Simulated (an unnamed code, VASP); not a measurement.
# Cross-check of Te2Mo between VASP and the unnamed code

One calculation is typed for both programs; each brings its own data sets. How far apart do they land? The cell is taken from a series of runs on this material, whose earlier steps may have relaxed, scaled, displaced or heated it; both programs get it as it stands.

Calculated with the unnamed code; plane waves, with VASP 6.6.1 beside it; PBEsol.

### 1. The starting structure

The cell holds 3 atoms: 1 Mo and 2 Te. Its edges and angles: a = 3.430 Å, b = 3.455 Å, c = 30.424 Å, α = 90.0°, β = 90.0°, γ = 119.8°. Vacuum lies along c.

### 2. The unnamed code: zone-centre phonons, PBEsol

The unnamed code runs on its PAW soft_1 files.

Second derivatives magnify differences that forces hide, and they need a tight electronic threshold.

input.yaml reads:

```yaml
crystal:
  lattice:
    - [3.4296028271, 0.0, 0.0]
    - [-1.7148014135, 2.9998244049, 0.0]
    - [0.0, 0.0, 30.424]
  atoms:
    - { symbol: Mo, position: [0.0, 0.0, 0.328687878] }
    - { symbol: Te, position: [0.332336582, 0.664673164, 0.3897218576] }
    - { symbol: Te, position: [0.667663418, 0.335326836, 0.2676538984] }
  periodic: [true, true, false]
kpoints:
  mp_grid: { grid: [15, 15, 1] }
hamiltonian:
  xc: pbesol
  pseudopotentials: { kind: paw, paw: { folder: soft_1 }, xc_functional: pbe }
scf:
  occupations: { method: methfessel_paxton, width: 0.2 }
output:
  eigenvalues: true
phonons:
  method: dfpt
```

Command:

```bash
dft run input.yaml --threads 4 --pin off --max-ram 16384MiB --backend cpu --events-out ev --progress --plain --runs-dir out
```

Numbers of over 12 decimals in the logs are rounded to 6 here.

Output:

```text
Warning: crystal.symmetry: narrowed to the stabiliser of the run's FFT grids — unitary ops 4 → 2. A phonons.method: dfpt run fills in the rows of the dynamical matrix that it does not solve by its symmetry operations, which is exact only for operations that map its FFT grids onto themselves: filled in by any other, the frequencies could depend on the order in which like atoms are typed, or, by more than the grids' own error, on where the crystal sits among the grids' points. Excluded: 2 operations. The run can therefore solve more perturbations, solve them on more k-points, or both, and cost more. [rest of the remark cut]
Engine: dft, aarch64-unknown-linux-gnu
Pseudopotentials: kind: paw
Pseudopotential: Mo, paw, valence charge 14, recommended cutoff 420 eV (normal), soft_1/Mo.paw
Pseudopotential: Te, paw, valence charge 16, recommended cutoff 420 eV (normal), soft_1/Te.paw
Functional definition: PBEsol
  exchange = pbesol_x
  correlation = pbesol_c
Crystal: 3 atoms, lattice volume = 313.008 Å³
Basis set: ecut = 420 eV, 6079 PW (Γ), exchange–correlation on 48×48×432 points (8 copies of the dense FFT grid, shifted against one another)
Bands: 28, of which v1, the nominal top of the filled ones, is band 23 counted from 1 (22 counted from 0)
Symmetry: 4 space group operations
k-points: 64 of 225 (irreducible under 2 space group operations, time reversal used)
Non-local potential: Mo, projectors of the file, l = 0: 3, l = 1: 2, l = 2: 2, l = 3: 1
Non-local potential: Te, projectors of the file, l = 0: 2, l = 1: 2, l = 2: 2, l = 3: 1
PAW form: soft (Blöchl's): semilocal exchange-correlation on the pseudo side does not see the compensation charge
PAW frozen core: Mo, regenerated for the run's functional, and the local potential with it (the file was generated under x = pbe(κ = 0.804, μ = 0.219515), c = pbe(β = 0.066725))
PAW frozen core: Te, regenerated for the run's functional, and the local potential with it (the file was generated under x = pbe(κ = 0.804, μ = 0.219515), c = pbe(β = 0.066725))
PAW one-centre angular grid: Mo, 590 points (default); XC on 64 Gauss nodes
PAW one-centre angular grid: Te, 590 points (default); XC on 64 Gauss nodes
Initial density: superposition of atomic densities (neutral atoms: chi_scale 0, normalization atom)
Initial wavefunctions: pseudopotential atomic-orbital guess
Functional: x = pbesol(κ = 0.804, μ = 0.123457), c = pbesol(β = 0.046)
SCF iter   1: F=—  HF=-18701.703803 eV  |F-HF|=—  |Δ(HF+E_count)|=         —  Δρ=2.38e-2  dr2=2.43e0  ethr=3.10e-3  ⟨swp⟩=16.0  Hψ=13924  notcnv=0
preconditioner: auto → LDOS  [metal: Δε(μ)=0.013 eV  Ē_g=7.719 eV  σ=0.200 eV  W_gap=0.05  n_scr=18 (ndim 8)  ℏωp=8.9 eV  f_vac=0.735  D(μ)=0.94/eV (n_scr^D=6)  β→1.0]
SCF iter   2: F=—  HF=-18701.529675 eV  |F-HF|=—  |Δ(HF+E_count)|=   1.74e-1  S|Δr|=    0.00e0  Δρ=2.19e-2  dr2=2.13e0  ethr=3.10e-3  ⟨swp⟩=4.2  Hψ=5044  notcnv=0  defer=4
SCF iter   3: F=—  HF=-18700.992605 eV  |F-HF|=—  |Δ(HF+E_count)|=   5.37e-1  S|Δr|=    0.00e0  Δρ=3.77e-3  dr2=8.15e-2  ethr=3.10e-3  ⟨swp⟩=3.7  Hψ=4648  notcnv=0  defer=4
SCF iter   4: F=—  HF=-18700.978507 eV  |F-HF|=—  |Δ(HF+E_count)|=   1.41e-2  S|Δr|=    0.00e0  Δρ=7.77e-4  dr2=4.86e-3  ethr=1.77e-4  ⟨swp⟩=2.5  Hψ=3113  notcnv=0  defer=3
SCF iter   5: F=—  HF=-18700.977354 eV  |F-HF|=—  |Δ(HF+E_count)|=   1.15e-3  S|Δr|=    0.00e0  Δρ=2.22e-4  dr2=2.81e-4  ethr=1.06e-5  ⟨swp⟩=4.1  Hψ=4517  notcnv=0  defer=3
SCF iter   6: F=—  HF=-18700.977383 eV  |F-HF|=—  |Δ(HF+E_count)|=   2.89e-5  S|Δr|=    0.00e0  Δρ=5.65e-5  dr2=5.56e-6  ethr=6.12e-7  ⟨swp⟩=3.5  Hψ=3845  notcnv=0  defer=3
SCF iter   7: F=—  HF=-18700.977394 eV  |F-HF|=—  |Δ(HF+E_count)|=   1.09e-5  S|Δr|=    0.00e0  Δρ=9.66e-6  dr2=2.58e-7  ethr=1.21e-8  ⟨swp⟩=3.5  Hψ=4208  notcnv=0  defer=3
SCF iter   8: F=—  HF=-18700.977484 eV  |F-HF|=—  |Δ(HF+E_count)|=   9.02e-5  S|Δr|=    0.00e0  Δρ=1.69e-6  dr2=6.92e-9  ethr=5.60e-10  ⟨swp⟩=3.9  Hψ=4203  notcnv=0  defer=3
SCF iter   9: F=—  HF=-18700.977484 eV  |F-HF|=—  |Δ(HF+E_count)|=   1.90e-8  S|Δr|=    0.00e0  Δρ=3.23e-7  dr2=1.12e-9  ethr=1.50e-11  ⟨swp⟩=3.5  Hψ=4157  notcnv=0  defer=3
SCF iter  10: F=—  HF=-18700.977484 eV  |F-HF|=—  |Δ(HF+E_count)|=   1.80e-9  S|Δr|=    0.00e0  Δρ=5.97e-8  dr2=2.08e-11  ethr=2.44e-12  ⟨swp⟩=3.1  Hψ=3055  notcnv=0  defer=3
SCF iter  11: F=-18700.977484 eV  HF=-18700.977484 eV  |F-HF|=3.64e-12  |Δ(HF+E_count)|=  3.27e-10  S|Δr|=    0.00e0  Δρ=1.90e-8  dr2=1.26e-12  ethr=1.00e-12  ⟨swp⟩=16.7  Hψ=14629  notcnv=0
SCF 1 converged in 11 iterations: F = -18700.977484 eV  dr2 = 1.26e-12
  greatest PAW one-centre occupation: 0.998 electrons in one spin orbital (limit 2), on the Mo atom at site 0 (counted from 0), in its partial waves of l = 0
DFPT response loops at Γ: preconditioner auto → none (partly filled bands, converged f_vac=0.741); β = 0.50; Broyden in place of MSR1
SCF converged after 11 iterations
Stability not checked: this state was not tested for a lower state beside it, because cold or Methfessel-Paxton smearing, or corrected tetrahedra, fill the levels in a way that the test cannot read (fill_not_monotonic; see scf.lower_state_search)
Free energy (F): -18700.977484 eV
Harris-Foulkes:  -18700.977484 eV  (|F-HF|=3.64e-12)
Internal energy: -18700.981225 eV  (E = F + TS)
E sigma→0 (E₀):  -18700.978419 eV
Entropy (-TS):   0.003741 eV (1.247 meV/atom)
Fermi energy:    -4.249769 eV
Step filling:    the computed levels leave a gap of 0.0082 eV = 0.0 smearing widths at the electron count; against every level under it full and every level over it empty, smearing changes F+E_penalty+E_count by +1.699 meV and its σ→0 estimate by +0.763 meV
--- Per-component energies (eV) ---
  E_band       = -1363.377096
  E_kinetic    = 768.948142
  E_local      = -110458.054528  (includes V_loc(G=0)·N_el)
  E_nonlocal   = 289.061705
  E_hartree    = 54707.669298
  E_xc         = -418.401419
  E_vxc        = -423.232865  (∫ρ·V_xc dr)
  E_paw        = -12342.964370  (= ΣΔE_a)
  E_vpaw       = -955.438240  (= ΣTr[D̂ρ^β])
  E_aug_tail   = 0.000221  (compensation charges beyond the density's cutoff)
  E_ewald      = 48751.800804
  E_core_change = 0.958922  (= ΣΔE_core)
  E_smearing   = 0.003741  (= −TS)
  E_closure    = -0.000000  (closes the sum)
  Σ components = -18700.977484   (vs F -18700.977484, Δ=0.00e0)
--- Band table (eV; the first three rows and the last of 64) ---
  k-point 0: bands = [... 19 lower, -6.6523, -5.6998, -5.0445, -4.9690, -2.6721, -2.5676, -0.6685, -0.5004, ... 1 higher]
  k-point 1: bands = [... 19 lower, -6.5491, -5.7036, -5.1648, -5.0492, -2.9748, -2.5500, -0.9944 (-0.9944°), -0.5719, ... 1 higher]
  k-point 2: bands = [... 19 lower, -6.4399, -5.8577, -5.4451, -5.2202, -3.4754, -2.5618, -1.8491, -0.8014, ... 1 higher]
  k-point 63: bands = [... 19 lower, -7.7929, -7.5356, -6.7594, -4.5102, -4.1524, -3.0842, -2.8467, -1.1255, ... 1 higher]
  ° read free of the cell's end (the report's vacuum.weakly_bound_levels)
--- Phonons (Γ-DFPT): 9 representative perturbations + reference, on 64 of 225 k-points (Σ response iterations 36) ---
  ASR residual: 1.239e-4 → 0.000e0 eV/Å²; symmetrization residual: 4.904e-5 eV/Å²
  The last average, over the group as it would stand without the narrowing to the FFT grids, took up to 1.019e-5 eV/Å² of the zone centre's force constants
  ASR residual per site (eV/Å²): 1.24e-4 6.64e-5 5.99e-5
  Γ frequencies (cm⁻¹): 0.00 0.00 0.00 112.30 112.79 162.25 177.99 180.37 249.65
  non-analytic LO–TO correction: not included (Born effective charges unavailable; polar crystals: no LO–TO splitting at Γ)
```

Elapsed: 2.6 min, on 4 threads of Arm Neoverse V1, shared host; peak memory 2 GiB.

[end of part 1 of 2]

[Lines on the potential files, build, host, timing and source positions are cut from VASP's logs without a mark.]

[Logs are printed without paths, hosts, clocks, repeated set-up lines and the standing remarks that a program may print on its own settings, such as how far it seeks lower states.]

[Hosts, paths, dates, database ids (printed as entryN), source tags and the programs' standing remarks are cut or masked in the printed files.]

[VASP runs that did not converge can be left out without a line of their own.]
